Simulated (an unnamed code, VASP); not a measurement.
# Cross-check of CsRb between VASP and the unnamed code

Aim: how closely do two programs agree when they are given the same cell, functional and k mesh? The structure shown is the end of the unnamed-code relaxation below.

Method: plane waves, with VASP 6.6.1 beside it; single point at LDA, in the unnamed code.

The structure was built from a prototype and need not be the compound's stable phase.

## (1) The starting structure

The cell holds 16 atoms: 8 Rb and 8 Cs. Its edges and angles: a = 11.941 Å, b = 11.941 Å, c = 13.830 Å, α = 105.9°, β = 105.9°, γ = 71.5°. It derives from Cs and Rb. As first built, before any earlier steps moved the atoms: kind substitutional alloy; site Cs; solute Rb; x 0.5; order random; lattice linear between the end members' cells.

Structure file:

```cif
data_structure
_symmetry_space_group_name_H-M 'P1'
_symmetry_Int_Tables_number 1
_cell_length_a 11.9414
_cell_length_b 11.9414
_cell_length_c 13.8298
_cell_angle_alpha 74.092
_cell_angle_beta 74.092
_cell_angle_gamma 71.492
_cell_volume 1760.21
loop_
_atom_site_label
_atom_site_type_symbol
_atom_site_symmetry_multiplicity
_atom_site_Wyckoff_symbol
_atom_site_fract_x
_atom_site_fract_y
_atom_site_fract_z
_atom_site_occupancy
Rb1 Rb 1 a 0.60293 0.66813 0.75448 1
Rb2 Rb 1 a 0.24608 0.73097 0.01606 1
Rb3 Rb 1 a 0.50486 0.99347 0.51294 1
Rb4 Rb 1 a 0.15011 0.09329 0.76649 1
Rb5 Rb 1 a 0.99589 0.28413 0.20167 1
Rb6 Rb 1 a 0.74647 0.98667 0.77218 1
Rb7 Rb 1 a 0.87191 0.64488 0.99379 1
Rb8 Rb 1 a 0.37484 0.08827 0.00047 1
Cs1 Cs 1 a 0.00151 0.49030 0.51892 1
Cs2 Cs 1 a 0.74967 0.28685 0.94804 1
Cs3 Cs 1 a 0.86595 0.90437 0.23636 1
Cs4 Cs 1 a 0.38002 0.33046 0.24491 1
Cs5 Cs 1 a 0.65234 0.33823 0.50978 1
Cs6 Cs 1 a 0.26142 0.49060 0.76875 1
Cs7 Cs 1 a 0.49555 0.73303 0.26196 1
Cs8 Cs 1 a 0.10045 0.93634 0.49320 1
```

## (2) the unnamed code: relaxation, LDA

The unnamed code runs on its default PAW (the set named soft_2) files.

This run makes the geometry at which the two programs are then compared.

Input file input.yaml:

```yaml
crystal:
  lattice:
    - [-7.3992514539, 2.4664171513, -9.0423678926]
    - [2.4664171513, -7.3992514539, -9.0423678926]
    - [-7.3992514539, -7.3992514539, 9.0423678926]
  atoms:
    - { symbol: Rb, position: [0.375, 0.375, 0.75] }
    - { symbol: Rb, position: [0.75, 0.25, 0.0] }
    - { symbol: Cs, position: [0.0, 0.5, 0.5] }
    - { symbol: Cs, position: [0.25, 0.75, 0.0] }
    - { symbol: Rb, position: [0.5, 0.0, 0.5] }
    - { symbol: Rb, position: [0.875, 0.875, 0.75] }
    - { symbol: Cs, position: [0.125, 0.125, 0.25] }
    - { symbol: Cs, position: [0.625, 0.625, 0.25] }
    - { symbol: Cs, position: [0.375, 0.625, 0.5] }
    - { symbol: Cs, position: [0.75, 0.5, 0.75] }
    - { symbol: Rb, position: [0.0, 0.75, 0.25] }
    - { symbol: Rb, position: [0.25, 0.0, 0.75] }
    - { symbol: Cs, position: [0.5, 0.25, 0.25] }
    - { symbol: Cs, position: [0.875, 0.125, 0.5] }
    - { symbol: Rb, position: [0.125, 0.375, 0.0] }
    - { symbol: Rb, position: [0.625, 0.875, 0.0] }
kpoints:
  mp_grid: { grid: [4, 4, 4] }
scf:
  occupations: { method: fermi_dirac, width: 0.05 }
  n_extra_bands: 18
hamiltonian:
  xc: lda
  pseudopotentials: { kind: paw }
output:
  forces: true
relax:
  f_tol: 0.04
  max_steps: 40
```

Launch:

```sh
$ dft run input.yaml --threads 8 --pin off --max-ram 22528MiB --backend cpu --events-out ev --progress --plain --runs-dir out
```

Numbers of over 12 decimals in the logs are rounded to 6 here.

What it wrote:

```text
scf.n_extra_bands = 18 over 72 filled bands (N_el = 144.0): the run solves 90 bands
Engine: dft, aarch64-unknown-linux-gnu
Pseudopotentials: kind: paw
Pseudopotential: Rb, paw, valence charge 9, recommended cutoff 420 eV (normal), Rb.paw
Pseudopotential: Cs, paw, valence charge 9, recommended cutoff 420 eV (normal), Cs.paw
Functional definition: SPW92
  exchange = slater_x
  correlation = pw_c
Crystal: 16 atoms, lattice volume = 1760.213 Å³
Basis set: ecut = 420 eV, 34341 PW (Γ)
Bands: 90, of which v1, the nominal top of the filled ones, is band 72 counted from 1 (71 counted from 0)
Symmetry: 1 space group operations
Space group: P1 (ITA 1), of the structure as read, at distance tolerance 1.2e-4 Å
k-points: 36 of 64 (time reversal used)
Non-local potential: Rb, projectors of the file, l = 0: 3, l = 1: 2, l = 2: 2
Non-local potential: Cs, projectors of the file, l = 0: 3, l = 1: 2, l = 2: 2, l = 3: 2
PAW form: soft (Blöchl's): semilocal exchange-correlation on the pseudo side does not see the compensation charge
PAW frozen core: Rb, regenerated for the run's functional, and the local potential with it (the file was generated under x = pbe(κ = 0.804, μ = 0.219515), c = pbe(β = 0.066725))
PAW frozen core: Cs, regenerated for the run's functional, and the local potential with it (the file was generated under x = pbe(κ = 0.804, μ = 0.219515), c = pbe(β = 0.066725))
PAW one-centre angular grid: Rb, 110 points (default); XC on 64 Gauss nodes
PAW one-centre angular grid: Cs, 194 points (default); XC on 64 Gauss nodes
Initial density: superposition of atomic densities (neutral atoms: chi_scale 0, normalization atom), corrected by the library's trained network
Initial wavefunctions: pseudopotential atomic-orbital guess
Functional: x = slater, c = lda
SCF iter   1: F=—  HF=-69403.760585 eV  |F-HF|=—  |Δ(HF+E_count)|=         —  Δρ=2.30e-3  dr2=1.04e-1  ethr=1.77e-3  ⟨swp⟩=15.6  Hψ=18352  notcnv=0
preconditioner: auto → Kerker (q_TF=auto, 1.798 Å⁻¹)  [metal: Δε(μ)=0.007 eV  Ē_g=1.433 eV  σ=0.050 eV  W_gap=0.04  n_scr=174 (ndim 8)  ℏωp=3.5 eV  f_vac=0.000  D(μ)=14.50/eV (n_scr^D=54)]
SCF iter   2: F=—  HF=-69403.747438 eV  |F-HF|=—  |Δ(HF+E_count)|=   1.31e-2  Δρ=1.24e-3  dr2=4.11e-2  ethr=7.25e-5  ⟨swp⟩=2.9  Hψ=6518  notcnv=0
SCF iter   3: F=—  HF=-69403.745762 eV  |F-HF|=—  |Δ(HF+E_count)|=   1.68e-3  Δρ=3.21e-4  dr2=9.25e-3  ethr=2.85e-5  ⟨swp⟩=2.2  Hψ=5569  notcnv=0
SCF iter   4: F=—  HF=-69403.745378 eV  |F-HF|=—  |Δ(HF+E_count)|=   3.84e-4  Δρ=1.22e-4  dr2=1.74e-3  ethr=6.42e-6  ⟨swp⟩=2.0  Hψ=3494  notcnv=0
SCF iter   5: F=—  HF=-69403.745126 eV  |F-HF|=—  |Δ(HF+E_count)|=   2.52e-4  Δρ=4.10e-5  dr2=7.69e-5  ethr=1.21e-6  ⟨swp⟩=2.1  Hψ=3659  notcnv=0
SCF iter   6: F=-69403.745119 eV  HF=-69403.745125 eV  |F-HF|=6.28e-6  |Δ(HF+E_count)|=   8.36e-7  Δρ=1.27e-5  dr2=1.78e-5  ethr=2.78e-8  ⟨swp⟩=6.0  Hψ=11207  notcnv=0
SCF 1 converged in 6 iterations: F = -69403.745119 eV  dr2 = 1.78e-5
  greatest PAW one-centre occupation: 0.975 electrons in one spin orbital (limit 2), on the Rb atom at site 10 (counted from 0), in its partial waves of l = 0
relax step   1: F+E_penalty+E_count = -69403.74511878 eV  Δ(F+E_penalty+E_count) = +0.000e0 eV  max|allowed force component| = 4.485e-2 eV/Å  Δτ_max = 0.0000 Å  (6 SCF iters, dr2 threshold 4.00e-5 eV, accepted)
[...]
relax step   2: F+E_penalty+E_count = -69403.75410739 eV  Δ(F+E_penalty+E_count) = -8.989e-3 eV  max|allowed force component| = 4.183e-2 eV/Å  Δτ_max = 0.0218 Å  (5 SCF iters, accepted)
[...]
relax step   3: F+E_penalty+E_count = -69403.81120903 eV  Δ(F+E_penalty+E_count) = -5.710e-2 eV  max|allowed force component| = 2.289e-2 eV/Å  Δτ_max = 0.1907 Å  (8 SCF iters, accepted)
[...]
relax step   4: F+E_penalty+E_count = -69403.83144920 eV  Δ(F+E_penalty+E_count) = -2.024e-2 eV  max|allowed force component| = 1.480e-2 eV/Å  Δτ_max = 0.1984 Å  (8 SCF iters, accepted)
[...]
relax step   5: F+E_penalty+E_count = -69403.84181323 eV  Δ(F+E_penalty+E_count) = -1.036e-2 eV  max|allowed force component| = 1.839e-2 eV/Å  Δτ_max = 0.1808 Å  (7 SCF iters, accepted)
[...]
relax step   6: F+E_penalty+E_count = -69403.85381935 eV  Δ(F+E_penalty+E_count) = -1.201e-2 eV  max|allowed force component| = 1.676e-2 eV/Å  Δτ_max = 0.1903 Å  (7 SCF iters, accepted)
SCF converged after 7 iterations
Free energy (F): -69403.853819 eV
Harris-Foulkes:  -69403.853819 eV  (|F-HF|=2.70e-8)
Internal energy: -69403.730421 eV  (E = F + TS)
E sigma→0 (E₀):  -69403.792120 eV
Entropy (-TS):   -0.123398 eV (-7.712 meV/atom)
Fermi energy:    1.618031 eV
--- Per-component energies (eV) ---
  E_band       = -1762.994680
  E_kinetic    = 2651.686084
  E_local      = -9312.107789  (includes V_loc(G=0)·N_el)
  E_nonlocal   = 1685.709063
  E_hartree    = 2891.918456
  E_xc         = -2386.105563
  E_vxc        = -2066.290913  (∫ρ·V_xc dr)
  E_paw        = -59413.091295  (= ΣΔE_a)
  E_vpaw       = -505.826731  (= ΣTr[D̂ρ^β])
  E_aug_tail   = -0.000023  (compensation charges beyond the density's cutoff)
  E_ewald      = -5526.073879
  E_core_change = 4.334524  (= ΣΔE_core)
  E_smearing   = -0.123398  (= −TS)
  E_closure    = -0.000000  (closes the sum)
  Σ components = -69403.853819   (vs F -69403.853819, Δ=0.00e0)
--- Forces (eV/Å), atoms counted from 1 ---
  atom   1  Rb    -0.00363168     0.00488582    -0.00388439
  atom   2  Rb    -0.00606262    -0.01594846     0.00110007
  atom   3  Cs     0.00614001     0.01253526     0.00584986
  atom   4  Cs    -0.00526201    -0.00439506     0.00135042
  atom   5  Rb     0.00082695     0.00221281    -0.00224636
  atom   6  Rb    -0.00559870    -0.00510206    -0.00332974
  atom   7  Cs    -0.00431974     0.01014904    -0.00474173
  atom   8  Cs     0.00398959    -0.00396524     0.00618632
  atom   9  Cs     0.00099627     0.00953331     0.00310344
  atom  10  Cs     0.00427244     0.00084274    -0.00616015
  atom  11  Rb     0.00041911    -0.00353398     0.00332380
  atom  12  Rb     0.00641617     0.00830986     0.00146001
  atom  13  Cs    -0.00509972    -0.01676078    -0.00050147
  atom  14  Cs     0.00922017     0.00354269    -0.00495785
  atom  15  Rb    -0.00520414     0.00856724    -0.00331728
  atom  16  Rb     0.00290144    -0.01087395     0.00676717
  max |Σ_I F_I| component: 3.53e-6 eV/Å
--- Relaxed structure (6 steps of the walk, 6 accepted, 0 SCFs on fresh bases) ---
  F+E_penalty+E_count = -69403.85381935 eV   max|allowed force component| = 1.676e-2 eV/Å
  atoms:
    - { symbol: Rb, position: [0.397068, 0.331868, 0.754484] }
    - { symbol: Rb, position: [0.753918, 0.269031, 0.016063] }
    - { symbol: Cs, position: [-0.00150569, 0.509700, 0.518919] }
    - { symbol: Cs, position: [0.250332, 0.713153, -0.051959] }
    - { symbol: Rb, position: [0.495144, 0.00653474, 0.512935] }
    - { symbol: Rb, position: [0.849888, 0.906705, 0.766493] }
    - { symbol: Cs, position: [0.134049, 0.095631, 0.236360] }
    - { symbol: Cs, position: [0.619982, 0.669536, 0.244906] }
    - { symbol: Cs, position: [0.347657, 0.661773, 0.509775] }
    - { symbol: Cs, position: [0.738583, 0.509403, 0.768752] }
    - { symbol: Rb, position: [0.00410707, 0.715866, 0.201675] }
    - { symbol: Rb, position: [0.253526, 0.013327, 0.772181] }
    - { symbol: Cs, position: [0.504452, 0.266968, 0.261959] }
    - { symbol: Cs, position: [0.899555, 0.063656, 0.493196] }
    - { symbol: Rb, position: [0.128090, 0.355120, -0.00620865] }
    - { symbol: Rb, position: [0.625157, 0.911727, 0.000470167] }
```

Wall time 5.9 min (8 threads of Arm Neoverse V1, shared host); peak memory 7.6 GiB.

In the SCF lines HF is the Harris–Foulkes energy and dr2 the Hartree energy of the density residual, in eV; the loop may stop once dr2 is under the threshold and the program's other checks hold. Hψ counts applications of the Hamiltonian.

## (3) VASP: single point, LDA

The same cell, functional (in two slightly different forms), mesh and smearing now go to VASP, with its own data sets and cutoff.

Lines of VASP's logs that name or quote its potential files are left out.

Input file INCAR:

```
SYSTEM = CsRb
PREC = Accurate
ENCUT = 400
EDIFF = 1E-06
NELM = 100
ISMEAR = -1
SIGMA = 0.05
LREAL = .FALSE.
ALGO = Normal
GGA = CA
NBANDS = 89
LORBIT = 11
LWAVE = .FALSE.
LCHARG = .FALSE.
KPAR = 4
ISIF = 2
```

Input file POSCAR:

```
CsRb
1.0
   -7.3992514539      2.4664171513     -9.0423678926
    2.4664171513     -7.3992514539     -9.0423678926
   -7.3992514539     -7.3992514539      9.0423678926
Rb Cs
8 8
Direct
    0.3970680060      0.3318682456      0.7544841662
    0.7539175995      0.2690308083      0.0160625074
    0.4951442307      0.0065347434      0.5129351042
    0.8498876816      0.9067051836      0.7664926583
    0.0041070660      0.7158660613      0.2016747106
    0.2535257977      0.0133266362      0.7721813139
    0.1280898938      0.3551197748      0.9937913493
    0.6251565264      0.9117266758      0.0004701670
    0.9984943130      0.5097003449      0.5189185984
    0.2503322458      0.7131531703      0.9480412335
    0.1340486244      0.0956307355      0.2363596585
    0.6199817484      0.6695362908      0.2449061683
    0.3476568617      0.6617732536      0.5097751091
    0.7385827962      0.5094033135      0.7687520220
    0.5044519848      0.2669683297      0.2619589613
    0.8995546240      0.0636564327      0.4931962720
```

Input file KPOINTS:

```
Automatic mesh
0
Gamma
4 4 4
0 0 0
```

PAW data sets: Rb_sv and Cs_sv (LDA family, release 64).

Launch:

```sh
$ mpirun -np 4 vasp_std
```

What it wrote:

```text
[banner, memory and clock lines left out]
running    4 mpi-ranks, on    1 nodes
 distrk:  each k-point on    1 cores,    4 groups
 distr:  one band on    1 cores,    1 groups

 POSCAR found type information on POSCAR RbCs
 POSCAR found :  2 types and      16 ions
 LDA part: xc-table for (Slater(with rela. corr.)+CA(PZ))
 , standard interpolation
 POSCAR, INCAR and KPOINTS ok, starting setup
 FFT: planning ... GRIDC
 FFT: planning ... GRID_SOFT
 FFT: planning ... GRID
 WAVECAR not read
 entering main loop
       N       E                     dE             d eps       ncg     rms          rms(c)
DAV:   1     0.110441573990E+04    0.11044E+04   -0.44910E+04  6968   0.981E+02
DAV:   2     0.154987945991E+03   -0.94943E+03   -0.93424E+03  8125   0.229E+02
DAV:   3    -0.985952635802E+01   -0.16485E+03   -0.16383E+03  8200   0.862E+01
DAV:   4    -0.151341676675E+02   -0.52746E+01   -0.52408E+01  7720   0.197E+01
DAV:   5    -0.153370462119E+02   -0.20288E+00   -0.20271E+00 10192   0.287E+00    0.278E+00
DAV:   6    -0.153067386066E+02    0.30308E-01   -0.76608E-02  7728   0.652E-01    0.163E+00
DAV:   7    -0.152952504265E+02    0.11488E-01   -0.67955E-02  8176   0.497E-01    0.186E-01
DAV:   8    -0.152955455051E+02   -0.29508E-03   -0.62957E-03  7400   0.185E-01    0.752E-02
DAV:   9    -0.152957435287E+02   -0.19802E-03   -0.11216E-03  8264   0.808E-02    0.338E-02
DAV:  10    -0.152957820249E+02   -0.38496E-04   -0.11523E-04  8400   0.276E-02    0.176E-02
DAV:  11    -0.152957936848E+02   -0.11660E-04   -0.29976E-05  7944   0.139E-02    0.520E-03
DAV:  12    -0.152957951658E+02   -0.14809E-05   -0.47844E-06  6176   0.525E-03    0.224E-03
DAV:  13    -0.152957954228E+02   -0.25699E-06   -0.77243E-07  4200   0.286E-03
   1 F= -.15295795E+02 E0= -.15233942E+02  d E =-.123706E+00
```

(Part 1 of 2 ends here.)

[Lines on the potential files, build, host, timing and source positions are cut from VASP's logs without a mark.]

[Logs are printed without paths, hosts, clocks, repeated set-up lines and the standing remarks that a program may print on its own settings, such as how far it seeks lower states.]

[Hosts, paths, dates, database ids (printed as entryN), source tags and the programs' standing remarks are cut or masked in the printed files.]
